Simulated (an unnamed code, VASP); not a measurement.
# Te2Pd: VASP beside the unnamed code

Aim: how closely do two programs agree when they are given the same cell, functional and k mesh? The cell is taken from a series of runs on this material, whose earlier steps may have relaxed, scaled, displaced or heated it; both programs get it as it stands.

Calculated with the unnamed code; plane waves, with VASP 6.6.1 beside it; PBEsol.

## (1) The starting structure

The cell holds 3 atoms: 1 Pd and 2 Te. Cell: a = 3.885 Å, b = 3.945 Å, c = 30.424 Å, α = 90.0°, β = 90.0°, γ = 119.5°. Vacuum lies along c.

## (2) the unnamed code: zone-centre phonons, PBEsol

The unnamed code runs on its PAW soft_1 files.

Second derivatives magnify differences that forces hide, and they need a tight electronic threshold.

Input file input.yaml:

```yaml
crystal:
  lattice:
    - [3.8850768445, 0.0, 0.0]
    - [-1.9425384223, 3.4332400439, 0.0]
    - [0.0, 0.0, 30.424]
  atoms:
    - { symbol: Pd, position: [0.0, 0.0, 0.328687878] }
    - { symbol: Te, position: [0.3307835004, 0.6615670007, 0.374381349] }
    - { symbol: Te, position: [0.6692164996, 0.3384329993, 0.282994407] }
  periodic: [true, true, false]
kpoints:
  mp_grid: { grid: [12, 12, 1] }
hamiltonian:
  xc: pbesol
  pseudopotentials: { kind: paw, paw: { folder: soft_1 }, xc_functional: pbe }
scf:
  occupations: { method: gaussian, width: 0.02 }
output:
  eigenvalues: true
phonons:
  method: dfpt
```

Run with:

```console
$ dft run input.yaml --threads 4 --pin off --max-ram 16384MiB --backend cpu --events-out ev --progress --plain --runs-dir out
```

Numbers of over 12 decimals in the logs are rounded to 6 here.

What it wrote:

```text
Warning: crystal.symmetry: narrowed to the stabiliser of the run's FFT grids — unitary ops 4 → 2. A phonons.method: dfpt run fills in the rows of the dynamical matrix that it does not solve by its symmetry operations, which is exact only for operations that map its FFT grids onto themselves: filled in by any other, the frequencies could depend on the order in which like atoms are typed, or, by more than the grids' own error, on where the crystal sits among the grids' points. Excluded: 2 operations. The run can therefore solve more perturbations, solve them on more k-points, or both, and cost more. [rest of the remark cut]
Engine: dft, x86_64-unknown-linux-gnu
Pseudopotentials: kind: paw
Pseudopotential: Pd, paw, valence charge 18, recommended cutoff 420 eV (normal), soft_1/Pd.paw
Pseudopotential: Te, paw, valence charge 16, recommended cutoff 420 eV (normal), soft_1/Te.paw
Functional definition: PBEsol
  exchange = pbesol_x
  correlation = pbesol_c
Crystal: 3 atoms, lattice volume = 405.808 Å³
Basis set: ecut = 420 eV, 8041 PW (Γ), exchange–correlation on 54×54×432 points (8 copies of the dense FFT grid, shifted against one another)
Bands: 30, of which v1, the nominal top of the filled ones, is band 25 counted from 1 (24 counted from 0)
Symmetry: 4 space group operations
k-points: 43 of 144 (irreducible under 2 space group operations, time reversal used)
Non-local potential: Pd, projectors of the file, l = 0: 2, l = 1: 2, l = 2: 2, l = 3: 1
Non-local potential: Te, projectors of the file, l = 0: 2, l = 1: 2, l = 2: 2, l = 3: 1
PAW form: soft (Blöchl's): semilocal exchange-correlation on the pseudo side does not see the compensation charge
PAW frozen core: Pd, regenerated for the run's functional, and the local potential with it (the file was generated under x = pbe(κ = 0.804, μ = 0.219515), c = pbe(β = 0.066725))
PAW frozen core: Te, regenerated for the run's functional, and the local potential with it (the file was generated under x = pbe(κ = 0.804, μ = 0.219515), c = pbe(β = 0.066725))
PAW one-centre angular grid: Pd, 590 points (default); XC on 64 Gauss nodes
PAW one-centre angular grid: Te, 590 points (default); XC on 64 Gauss nodes
Initial density: superposition of atomic densities (neutral atoms: chi_scale 0, normalization atom)
Initial wavefunctions: pseudopotential atomic-orbital guess
Functional: x = pbesol(κ = 0.804, μ = 0.123457), c = pbesol(β = 0.046)
SCF iter   1: F=—  HF=-20714.140183 eV  |F-HF|=—  |Δ(HF+E_count)|=         —  Δρ=6.47e-2  dr2=2.55e1  ethr=3.10e-3  ⟨swp⟩=19.3  Hψ=10319  notcnv=0
preconditioner: auto → Resta (q_TF=auto, 1.925 Å⁻¹)  ε∞=2.2  [insulator: Δε(μ)=1.118 eV  Ē_g=7.928 eV  σ=0.020 eV  W_gap=1.00  n_scr=48 (ndim 8)  ℏωp=8.6 eV  f_vac=0.771  D(μ)=0.00/eV (n_scr^D=0)  ε∞_Penn≈2.2  vacuum switching on, ρ_ref=4.6e-3 e/Å³]
SCF iter   2: F=—  HF=-20716.143170 eV  |F-HF|=—  |Δ(HF+E_count)|=    2.00e0  Δρ=6.54e-2  dr2=2.64e1  ethr=3.10e-3  ⟨swp⟩=6.6  Hψ=4449  notcnv=0  defer=44
preconditioner: auto → LDOS  [metal: Δε(μ)=0.018 eV  Ē_g=10.075 eV  σ=0.020 eV  W_gap=0.40  n_scr=48 (ndim 8)  ℏωp=8.6 eV  f_vac=0.775  D(μ)=2.96/eV (n_scr^D=10)  β→1.0]
SCF iter   3: F=—  HF=-20710.682341 eV  |F-HF|=—  |Δ(HF+E_count)|=    5.46e0  Δρ=1.04e-2  dr2=9.10e-1  ethr=3.10e-3  ⟨swp⟩=5.0  Hψ=3810  notcnv=0  defer=37
SCF iter   4: F=—  HF=-20710.533140 eV  |F-HF|=—  |Δ(HF+E_count)|=   1.49e-1  Δρ=1.96e-3  dr2=1.48e-2  ethr=1.82e-3  ⟨swp⟩=3.8  Hψ=2457  notcnv=0  defer=41
SCF iter   5: F=—  HF=-20710.528409 eV  |F-HF|=—  |Δ(HF+E_count)|=   4.73e-3  Δρ=5.72e-4  dr2=2.20e-3  ethr=2.96e-5  ⟨swp⟩=4.5  Hψ=2973  notcnv=0  defer=41
SCF iter   6: F=—  HF=-20710.528360 eV  |F-HF|=—  |Δ(HF+E_count)|=   4.85e-5  Δρ=3.53e-4  dr2=6.94e-4  ethr=4.40e-6  ⟨swp⟩=3.7  Hψ=2980  notcnv=0  defer=41
SCF iter   7: F=—  HF=-20710.528241 eV  |F-HF|=—  |Δ(HF+E_count)|=   1.20e-4  Δρ=6.61e-5  dr2=1.85e-5  ethr=1.39e-6  ⟨swp⟩=3.4  Hψ=2429  notcnv=0  defer=41
SCF iter   8: F=—  HF=-20710.528253 eV  |F-HF|=—  |Δ(HF+E_count)|=   1.27e-5  Δρ=6.46e-5  dr2=3.23e-5  ethr=3.69e-8  ⟨swp⟩=3.2  Hψ=2868  notcnv=0  defer=41
SCF iter   9: F=—  HF=-20710.528250 eV  |F-HF|=—  |Δ(HF+E_count)|=   3.94e-6  Δρ=4.76e-6  dr2=1.03e-7  ethr=3.69e-8  ⟨swp⟩=3.0  Hψ=1885  notcnv=0  defer=41
SCF iter  10: F=—  HF=-20710.528325 eV  |F-HF|=—  |Δ(HF+E_count)|=   7.57e-5  Δρ=1.85e-6  dr2=1.73e-8  ethr=2.07e-10  ⟨swp⟩=4.0  Hψ=3219  notcnv=0  defer=41
SCF iter  11: F=—  HF=-20710.528325 eV  |F-HF|=—  |Δ(HF+E_count)|=   8.50e-9  Δρ=5.76e-7  dr2=1.63e-9  ethr=3.46e-11  ⟨swp⟩=3.4  Hψ=2681  notcnv=0  defer=41
SCF iter  12: F=—  HF=-20710.528325 eV  |F-HF|=—  |Δ(HF+E_count)|=   1.24e-9  Δρ=1.18e-7  dr2=7.41e-11  ethr=3.27e-12  ⟨swp⟩=2.8  Hψ=2404  notcnv=0  defer=41
SCF iter  13: F=-20710.528325 eV  HF=-20710.528325 eV  |F-HF|=7.28e-11  |Δ(HF+E_count)|=  2.55e-10  Δρ=3.29e-8  dr2=4.65e-12  ethr=1.00e-12  ⟨swp⟩=24.3  Hψ=10180  notcnv=0
SCF 1 converged in 13 iterations: F = -20710.528325 eV  dr2 = 4.65e-12
  greatest PAW one-centre occupation: 0.999 electrons in one spin orbital (limit 2), on the Pd atom at site 0 (counted from 0), in its partial waves of l = 0
DFPT response loops at Γ: preconditioner auto → none (partly filled bands, converged f_vac=0.775); β = 0.50; Broyden in place of MSR1
SCF converged after 13 iterations
Free energy (F): -20710.528325 eV
Harris-Foulkes:  -20710.528325 eV  (|F-HF|=7.28e-11)
Internal energy: -20710.528049 eV  (E = F + TS)
E sigma→0 (E₀):  -20710.528187 eV
Entropy (-TS):   -0.000277 eV (-0.092 meV/atom)
Fermi energy:    -4.412540 eV
--- Per-component energies (eV) ---
  E_band       = -1554.934581
  E_kinetic    = 793.721569
  E_local      = -110801.826523  (includes V_loc(G=0)·N_el)
  E_nonlocal   = 507.341942
  E_hartree    = 54770.912552
  E_xc         = -381.374852
  E_vxc        = -379.360893  (∫ρ·V_xc dr)
  E_paw        = -12930.924312  (= ΣΔE_a)
  E_vpaw       = -1216.636329  (= ΣTr[D̂ρ^β])
  E_aug_tail   = 0.000383  (compensation charges beyond the density's cutoff)
  E_ewald      = 47330.569045
  E_core_change = 1.052148  (= ΣΔE_core)
  E_smearing   = -0.000277  (= −TS)
  E_closure    = 0.000000  (closes the sum)
  Σ components = -20710.528325   (vs F -20710.528325, Δ=0.00e0)
--- Band table (eV; the first three rows and the last of 43) ---
  k-point 0: bands = [... 21 lower, -6.7433, -5.4389, -4.5794, -4.4007, -2.7456, -2.7237, -0.6657 (-0.6669°), -0.5575, ... 1 higher]
  k-point 1: bands = [... 21 lower, -6.8146, -5.3478, -4.9248, -4.5059, -3.2393, -2.8004, -0.5229 (-0.5245°), -0.3582, ... 1 higher]
  k-point 2: bands = [... 21 lower, -7.0543, -5.7007, -5.0335, -4.8310, -4.0932, -2.9216, -0.2275 (-0.2293°), -0.0869, ... 1 higher]
  k-point 42: bands = [... 21 lower, -7.7652, -7.2780, -6.8814, -5.8845, -4.4047, -3.4988, 0.5128 (0.5128°), 0.7029, ... 1 higher]
  ° read free of the cell's end (the report's vacuum.weakly_bound_levels)
--- Phonons (Γ-DFPT): 9 representative perturbations + reference, on 43 of 144 k-points (Σ response iterations 40) ---
  ASR residual: 6.715e-5 → 0.000e0 eV/Å²; symmetrization residual: 3.295e-5 eV/Å²
  The last average, over the group as it would stand without the narrowing to the FFT grids, took up to 1.056e-5 eV/Å² of the zone centre's force constants
  ASR residual per site (eV/Å²): 6.71e-5 2.74e-5 4.35e-5
  Γ frequencies (cm⁻¹): 0.00 0.00 0.00 117.91 120.71 136.54 204.19 205.82 207.82
  non-analytic LO–TO correction: not included (Born effective charges unavailable; polar crystals: no LO–TO splitting at Γ)
```

It took 58 s on 4 threads of AMD EPYC 9R45 (Zen 5), shared host; peak memory 2 GiB.

In the SCF lines HF is the Harris–Foulkes energy and dr2 the Hartree energy of the density residual, in eV; the loop may stop once dr2 is under the threshold and the program's other checks hold. Hψ counts applications of the Hamiltonian.

(Continued in part 2 of 2.)

[Lines on the potential files, build, host, timing and source positions are cut from VASP's logs without a mark.]

[Logs are printed without paths, hosts, clocks, repeated set-up lines and the standing remarks that a program may print on its own settings, such as how far it seeks lower states.]

[Hosts, paths, dates, database ids (printed as entryN), source tags and the programs' standing remarks are cut or masked in the printed files.]

[VASP runs that did not converge can be left out without a line of their own.]
